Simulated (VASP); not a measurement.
The input files of a VASP run:

**KPOINTS**
```
K-points
0
gamma
6 6 6
0 0 0
```

**INCAR**
```
SYSTEM = MgTe
PREC = Accurate
ENCUT = 480
EDIFF = 1E-7
NELM = 100
ALGO = Normal
LREAL = .FALSE.
LASPH = .TRUE.
ISMEAR = 0
SIGMA = 0.05
GGA = PE
LMAXMIX = 4
LWAVE = .FALSE.
LCHARG = .FALSE.
ISIF = 2
```

File POSCAR:
```
MgTe
4.567160
  0.0000000000   0.7017433459   0.7124297928
  0.7124297928   0.0000000000   0.7124297928
  0.7124297928   0.7017433459   0.0000000000
Mg Te
1 1
Direct
  0.0000000000   0.0000000000   0.0000000000
  0.2500000000   0.2500000000   0.2500000000
```

POTCAR, in this order: Mg Te (PBE.64 set). Program: vasp_std.

**Question.** Translate this PBE calculation to the unnamed code.

**Answer.** One equivalent input (not run):
Unnamed-code input:
```yaml
crystal:
  lattice:
    - [0.0000000, 3.2049741, 3.2537809]
    - [3.2537809, 0.0000000, 3.2537809]
    - [3.2537809, 3.2049741, 0.0000000]
  atoms:
    - { symbol: Mg, position: [0.0000000, 0.0000000, 0.0000000] }
    - { symbol: Te, position: [0.2500000, 0.2500000, 0.2500000] }
kpoints:
  mp_grid: { grid: [6, 6, 6] }
hamiltonian:
  xc: pbe
  pseudopotentials: { kind: paw }
scf:
  occupations: { method: gaussian, width: 0.05 }
  max_iter: 100
output: { forces: true, stress: true, eigenvalues: true }
```
The two are equivalent in intent, not identical: each code has its own PAW files, so the cut-off isn't converted (ENCUT is set for VASP's; basis.ecutwfc is left out, and the unnamed code then takes the one that its files recommend); the unnamed code stops its SCF on the density residual and VASP on the energy change (EDIFF).

The compound is MgTe in the zinc blende structure, whereas wurtzite is the usual form. This cell was strained or had an atom moved on purpose.
